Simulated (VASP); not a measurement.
Method: PBE GGA, VASP's PBE PAW potentials (set 64) (plane waves; VASP).

VASP ran on this input.

### KPOINTS
```
Automatic mesh
0
Gamma
12 12 10
0 0 0
```

INCAR:
```
ALGO = Normal
EDIFF = 1E-6
EDIFFG = -0.02
ENCUT = 620
GGA = PE
IBRION = 2
ISIF = 3
ISMEAR = 1
LASPH = .True.
LCHARG = .False.
LREAL = .False.
LWAVE = .False.
NELM = 100
NSW = 40
PREC = Accurate
PSTRESS = 200
SIGMA = 0.1
SYSTEM = AlB2
```

**POSCAR**
```
AlB2
1
    1.4837126350    -2.5698651627     0.0000000000
    1.4837126350     2.5698651627     0.0000000000
    0.0000000000     0.0000000000     3.2155318754
Al B
1 2
Direct
  0.0000000000   0.0000000000   0.0000000000
  0.3333330000   0.6666670000   0.5000000000
  0.6666670000   0.3333330000   0.5000000000
```

POTCAR, in this order: Al B (PBE.64 set). Program: vasp_std.

What VASP printed:

**OSZICAR**
```
       N       E                     dE             d eps       ncg     rms          rms(c)
DAV:   1     0.118411847854E+02    0.11841E+02   -0.43934E+03  1840   0.102E+03
DAV:   2    -0.184680677220E+02   -0.30309E+02   -0.29108E+02  2584   0.143E+02
DAV:   3    -0.188785355709E+02   -0.41047E+00   -0.38536E+00  2528   0.191E+01
DAV:   4    -0.188798673426E+02   -0.13318E-02   -0.13318E-02  2792   0.792E-01
DAV:   5    -0.188798681900E+02   -0.84744E-06   -0.84885E-06  2616   0.173E-02    0.573E+00
DAV:   6    -0.174597480962E+02    0.14201E+01   -0.30266E+00  2064   0.105E+01    0.268E+00
DAV:   7    -0.172542699166E+02    0.20548E+00   -0.96390E-01  2376   0.593E+00    0.933E-01
DAV:   8    -0.172513041957E+02    0.29657E-02   -0.11624E-02  2096   0.127E+00    0.172E-01
DAV:   9    -0.172512705212E+02    0.33675E-04   -0.25873E-04  2936   0.138E-01    0.787E-02
DAV:  10    -0.172512742964E+02   -0.37753E-05   -0.56104E-06  2304   0.246E-02    0.152E-02
DAV:  11    -0.172512747297E+02   -0.43326E-06   -0.42901E-07  1896   0.751E-03
   1 F= -.14190282E+02 E0= -.14190456E+02  d E =-.141903E+02
       N       E                     dE             d eps       ncg     rms          rms(c)
DAV:   1    -0.170457710892E+02    0.20550E+00   -0.97732E-01  1984   0.128E+01    0.695E-01
DAV:   2    -0.170396993582E+02    0.60717E-02   -0.11255E-02  2440   0.862E-01    0.381E-01
DAV:   3    -0.170377581946E+02    0.19412E-02   -0.45109E-03  2216   0.474E-01    0.738E-02
DAV:   4    -0.170376225144E+02    0.13568E-03   -0.29953E-04  2016   0.126E-01    0.381E-02
DAV:   5    -0.170376220947E+02    0.41972E-06   -0.38219E-06  2456   0.209E-02
   2 F= -.14200244E+02 E0= -.14200400E+02  d E =-.996223E-02
       N       E                     dE             d eps       ncg     rms          rms(c)
DAV:   1    -0.171610472691E+02   -0.12342E+00   -0.18972E-01  1960   0.556E+00    0.308E-01
DAV:   2    -0.171597548257E+02    0.12924E-02   -0.23903E-03  2384   0.388E-01    0.169E-01
DAV:   3    -0.171593487064E+02    0.40612E-03   -0.90104E-04  2208   0.208E-01    0.358E-02
DAV:   4    -0.171593119242E+02    0.36782E-04   -0.61157E-05  1976   0.563E-02    0.166E-02
DAV:   5    -0.171593114693E+02    0.45495E-06   -0.93757E-07  1872   0.985E-03
   3 F= -.14222942E+02 E0= -.14223032E+02  d E =-.326607E-01
       N       E                     dE             d eps       ncg     rms          rms(c)
DAV:   1    -0.171549518813E+02    0.43600E-02   -0.48905E-02  2544   0.196E+00    0.146E-01
DAV:   2    -0.171539524032E+02    0.99948E-03   -0.23452E-03  2344   0.352E-01    0.728E-02
DAV:   3    -0.171537548471E+02    0.19756E-03   -0.93730E-04  2232   0.196E-01    0.196E-02
DAV:   4    -0.171537498502E+02    0.49969E-05   -0.23537E-05  2072   0.442E-02    0.716E-03
DAV:   5    -0.171537495015E+02    0.34877E-06   -0.14809E-06  1840   0.881E-03
   4 F= -.14224190E+02 E0= -.14224280E+02  d E =-.124774E-02
       N       E                     dE             d eps       ncg     rms          rms(c)
DAV:   1    -0.171554961555E+02   -0.17463E-02   -0.25621E-03  2568   0.449E-01    0.346E-02
DAV:   2    -0.171554431283E+02    0.53027E-04   -0.12349E-04  2312   0.805E-02    0.177E-02
DAV:   3    -0.171554328310E+02    0.10297E-04   -0.50072E-05  2240   0.452E-02    0.486E-03
DAV:   4    -0.171554327631E+02    0.67908E-07   -0.13040E-06  1552   0.104E-02
   5 F= -.14224296E+02 E0= -.14224393E+02  d E =-.135390E-02
```

### OUTCAR
```
------------------------ aborting loop because EDIFF is reached ----------------------------------------
  FORCE on cell =-STRESS in cart. coord.  units (eV):
  Direction    XX          YY          ZZ          XY          YZ          ZX
  --------------------------------------------------------------------------------------
  Total        2.9261125      2.9261113      2.9314225     -0.0000000     -0.0000000      0.0000000
  in kB      199.6571916    199.6571052    200.0195062     -0.0000000     -0.0000000      0.0000000
  external PRESSURE =      -0.2220657 kB  Pullay stress =     200.0000000 kB
  volume of cell :       23.48
      direct lattice vectors                 reciprocal lattice vectors
     1.465897655 -2.539008667  0.000000000     0.341087932 -0.196927252 -0.000000000
     1.465897655  2.539008667  0.000000000     0.341087932  0.196927252 -0.000000000
     0.000000000  0.000000000  3.154414930    -0.000000000  0.000000000  0.317015999
 POSITION                                       TOTAL-FORCE (eV/Angst)
 -----------------------------------------------------------------------------------
      0.00000      0.00000      3.15441        -0.000000     -0.000000     -0.000000
      1.46590      0.84634      1.57721         0.000000     -0.000000      0.000000
      1.46590     -0.84634      1.57721        -0.000000      0.000000     -0.000000
 -----------------------------------------------------------------------------------
    total drift:                                0.000000     -0.000000      0.000000
  FREE ENERGIE OF THE ION-ELECTRON SYSTEM (eV)
  ---------------------------------------------------
  free  energy   TOTEN  =       -17.1554327631 eV

  energy  without entropy=      -17.1557244110  energy(sigma->0) =      -17.15552998
  enthalpy is  TOTEN    =       -14.2242961385 eV   P V=        2.9311366245

 reached required accuracy - stopping structural energy minimisation
```
(Selected blocks of OUTCAR.)

CONTCAR:
```
AlB2
   1.00000000000000
     1.4658976546349538   -2.5390086673383201    0.0000000000000000
     1.4658976546349538    2.5390086673383201    0.0000000000000000
     0.0000000000000000    0.0000000000000000    3.1544149304416678
  Al              B
     1     2
Direct
     0.0000000000000000    0.0000000000000000    1.0000000000000000
     0.3333330000000032    0.6666669999999968    0.5000000000000000
     0.6666669999999968    0.3333330000000032    0.5000000000000000
```

OUTCAR:
```
 val. band max:       11.1408771054   @ k =   0.2500   0.2500   0.5000

 cond. band min:      11.2605590401   @ k =   0.4167   0.0833   0.1000


 Fermi energy:        11.1598253181

 k-point     1 :       0.0000    0.0000    0.0000
  band No.  band energies     occupation
      1      -5.5012      2.00000
      2       5.6844      2.00000
      3       9.2762      2.00000
      4       9.2762      2.00000
      5      10.7252      2.00000
      6      14.4828      0.00000
      7      14.4828      0.00000
      8      18.5441      0.00000

 k-point     2 :       0.0833   -0.0000    0.0000
  band No.  band energies     occupation
      1      -5.3656      2.00000
      2       5.8221      2.00000
      3       8.5101      2.00000
      4       8.8657      2.00000
      5      10.8145      2.00001
      6      14.4741      0.00000
      7      15.1638      0.00000
      8      18.7364      0.00000

 k-point     3 :       0.1667    0.0000    0.0000
  band No.  band energies     occupation
      1      -4.9598      2.00000
      2       6.2333      2.00000
      3       6.7718      2.00000
      4       8.0327      2.00000
      5      11.1206      1.61086
      6      14.2500      0.00000
      7      16.7927      0.00000
      8      18.9742      0.00000

 k-point     4 :       0.2500    0.0000    0.0000
  band No.  band energies     occupation
      1      -4.2871      2.00000
      2       4.7576      2.00000
      3       6.9098      2.00000
      4       7.2152      2.00000
      5      11.5971     -0.00000
      6      13.9259      0.00000
      7      17.0220      0.00000
      8      18.8261      0.00000

 k-point     5 :       0.3333    0.0000    0.0000
  band No.  band energies     occupation
      1      -3.3532      2.00000
      2       2.7670      2.00000
      3       6.5796      2.00000
      4       7.8270      2.00000
      5      12.0797     -0.00000
      6      13.8345      0.00000
      7      14.9904      0.00000
...
```

Energy and stress use the plane-wave basis of the starting cell.

The compound is AlB2 in the AlB2 type structure. This run relaxes it under an external pressure of 20 GPa. Symmetry was kept, so distortions that lower it aren't found. The electron count is odd and the run is not spin-polarised, which forces a metal.
